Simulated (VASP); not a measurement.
All values below come from LDA (Ceperley-Alder, Perdew-Zunger), VASP's LDA PAW potentials (set 64) (plane waves; VASP).

The input files of a VASP run:

POSCAR:
```
CeS
1.0
  0.0000000000   2.7817362967   2.7817362967
  2.7817362967   0.0000000000   2.7817362967
  2.7817362967   2.7817362967   0.0000000000
Ce S
1 1
Cart
  0.0000000000   0.0000000000   0.0000000000
  2.7817362967   2.7817362967   2.7817362967
```

File KPOINTS:
```
Automatic mesh
0
Gamma
10 10 10
0 0 0
```

### INCAR
```
SYSTEM = CeS
PREC = Accurate
ENCUT = 400
EDIFF = 1E-6
NELM = 100
ALGO = Normal
LREAL = .FALSE.
LASPH = .TRUE.
ISMEAR = 1
SIGMA = 0.1
LMAXMIX = 6
LWAVE = .FALSE.
LCHARG = .FALSE.
IBRION = 2
ISIF = 3
NSW = 60
EDIFFG = -0.01
```

POTCAR, in this order: Ce S (LDA.64 set). Program: vasp_std.

Output of the run:

### OSZICAR
```
       N       E                     dE             d eps       ncg     rms          rms(c)
DAV:   1     0.135153508566E+03    0.13515E+03   -0.66531E+03  1222   0.130E+03
DAV:   2    -0.181498730735E+01   -0.13697E+03   -0.13213E+03  1766   0.223E+02
DAV:   3    -0.152939269179E+02   -0.13479E+02   -0.13186E+02  1622   0.901E+01
DAV:   4    -0.160167105719E+02   -0.72278E+00   -0.67051E+00  1988   0.188E+01
DAV:   5    -0.160585471677E+02   -0.41837E-01   -0.40654E-01  1941   0.387E+00    0.472E+02
DAV:   6    -0.161034017207E+02   -0.44855E-01   -0.87701E+00  1840   0.176E+01    0.134E+02
DAV:   7    -0.172383694180E+02   -0.11350E+01   -0.27077E+01  1968   0.368E+01    0.313E+02
DAV:   8    -0.159881169244E+02    0.12503E+01   -0.28497E+00  1816   0.121E+01    0.948E+01
DAV:   9    -0.157550944911E+02    0.23302E+00   -0.23082E+00  1851   0.956E+00    0.122E+01
DAV:  10    -0.157579776882E+02   -0.28832E-02   -0.98768E-02  2289   0.205E+00    0.881E+00
DAV:  11    -0.157584406486E+02   -0.46296E-03   -0.30644E-03  1685   0.327E-01    0.106E+01
DAV:  12    -0.157587101492E+02   -0.26950E-03   -0.10607E-03  1770   0.280E-01    0.491E+00
DAV:  13    -0.157579396473E+02    0.77050E-03   -0.36835E-03  1650   0.392E-01    0.386E+00
DAV:  14    -0.157578818271E+02    0.57820E-04   -0.53400E-04  2305   0.146E-01    0.110E+00
DAV:  15    -0.157578855405E+02   -0.37134E-05   -0.65409E-05  1881   0.564E-02    0.105E-01
DAV:  16    -0.157578764341E+02    0.91065E-05   -0.39764E-05  1759   0.426E-02    0.129E-01
DAV:  17    -0.157578758330E+02    0.60111E-06   -0.12554E-05  1566   0.229E-02    0.247E-02
DAV:  18    -0.157578758649E+02   -0.31976E-07   -0.18461E-06  1101   0.120E-02
   1 F= -.15757876E+02 E0= -.15759451E+02  d E =-.157579E+02
       N       E                     dE             d eps       ncg     rms          rms(c)
DAV:   1    -0.157608898700E+02   -0.30140E-02   -0.52324E-02  1472   0.195E+00    0.133E+01
DAV:   2    -0.157615232174E+02   -0.63335E-03   -0.10328E-01  1849   0.215E+00    0.124E+01
DAV:   3    -0.157579320820E+02    0.35911E-02   -0.36419E-02  1855   0.124E+00    0.189E+00
DAV:   4    -0.157579188549E+02    0.13227E-04   -0.50020E-04  1413   0.152E-01    0.141E+00
DAV:   5    -0.157578988109E+02    0.20044E-04   -0.52377E-05  1914   0.604E-02    0.762E-01
DAV:   6    -0.157578934924E+02    0.53185E-05   -0.99332E-06  1774   0.198E-02    0.611E-01
DAV:   7    -0.157578888101E+02    0.46823E-05   -0.43159E-05  2234   0.342E-02    0.432E-01
DAV:   8    -0.157578883427E+02    0.46747E-06   -0.32752E-06  1208   0.132E-02
   2 F= -.15757888E+02 E0= -.15759512E+02  d E =-.124777E-04
       N       E                     dE             d eps       ncg     rms          rms(c)
DAV:   1    -0.157584864821E+02   -0.59767E-03   -0.10001E-02  1472   0.857E-01    0.573E+00
DAV:   2    -0.157585753668E+02   -0.88885E-04   -0.18833E-02  1839   0.915E-01    0.538E+00
DAV:   3    -0.157579292800E+02    0.64609E-03   -0.68115E-03  1855   0.538E-01    0.749E-01
DAV:   4    -0.157579218802E+02    0.73998E-05   -0.92849E-05  1377   0.712E-02    0.403E-01
DAV:   5    -0.157579195507E+02    0.23295E-05   -0.94736E-06  1436   0.234E-02    0.188E-01
DAV:   6    -0.157579192928E+02    0.25792E-06   -0.50221E-07   726   0.542E-03
   3 F= -.15757919E+02 E0= -.15759519E+02  d E =-.434278E-04
       N       E                     dE             d eps       ncg     rms          rms(c)
DAV:   1    -0.157580984170E+02   -0.17887E-03   -0.29258E-03  1472   0.465E-01    0.336E+00
DAV:   2    -0.157581268321E+02   -0.28415E-04   -0.61447E-03  1839   0.523E-01    0.296E+00
DAV:   3    -0.157579166657E+02    0.21017E-03   -0.23524E-03  1855   0.316E-01    0.638E-01
DAV:   4    -0.157579128695E+02    0.37962E-05   -0.31654E-05  1333   0.409E-02    0.416E-01
DAV:   5    -0.157579111990E+02    0.16706E-05   -0.59481E-06  1217   0.179E-02    0.164E-01
DAV:   6    -0.157579108099E+02    0.38906E-06   -0.49127E-06  1531   0.126E-02
   4 F= -.15757911E+02 E0= -.15759502E+02  d E =-.349450E-04
```

### OUTCAR
```
------------------------ aborting loop because EDIFF is reached ----------------------------------------
  FORCE on cell =-STRESS in cart. coord.  units (eV):
  Direction    XX          YY          ZZ          XY          YZ          ZX
  --------------------------------------------------------------------------------------
  Total        0.0170516      0.0170516      0.0170516      0.0000000      0.0000000     -0.0000000
  in kB        0.6339560      0.6339560      0.6339560      0.0000000      0.0000000     -0.0000000
  external PRESSURE =       0.6339560 kB  Pullay stress =       0.0000000 kB
  volume of cell :       43.09
      direct lattice vectors                 reciprocal lattice vectors
    -0.000000000  2.782675731  2.782675731    -0.179683171  0.179683171  0.179683171
     2.782675731  0.000000000  2.782675731     0.179683171 -0.179683171  0.179683171
     2.782675731  2.782675731  0.000000000     0.179683171  0.179683171 -0.179683171
  FREE ENERGIE OF THE ION-ELECTRON SYSTEM (eV)
  ---------------------------------------------------
  free  energy   TOTEN  =       -15.7579108099 eV

  energy  without entropy=      -15.7626842194  energy(sigma->0) =      -15.75950195

 reached required accuracy - stopping structural energy minimisation
```
(Selected blocks of OUTCAR.)

**CONTCAR**
```
CeS
   1.00000000000000
    -0.0000000000000000    2.7826757305441263    2.7826757305441263
     2.7826757305441263    0.0000000000000000    2.7826757305441263
     2.7826757305441263    2.7826757305441263    0.0000000000000000
  Ce              S
     1     1
Direct
     0.0000000000000000    0.0000000000000000    0.0000000000000000
     0.5000000000000000    0.5000000000000000    0.5000000000000000
```

The structure comes from a computed database's CeS entry (Fm-3m); how it stands against other phases isn't given here. This run relaxes it. Symmetry was kept, so distortions that lower it aren't found. The start is the result of an earlier pass. The run is not spin-polarised, so no magnetic state was tried.
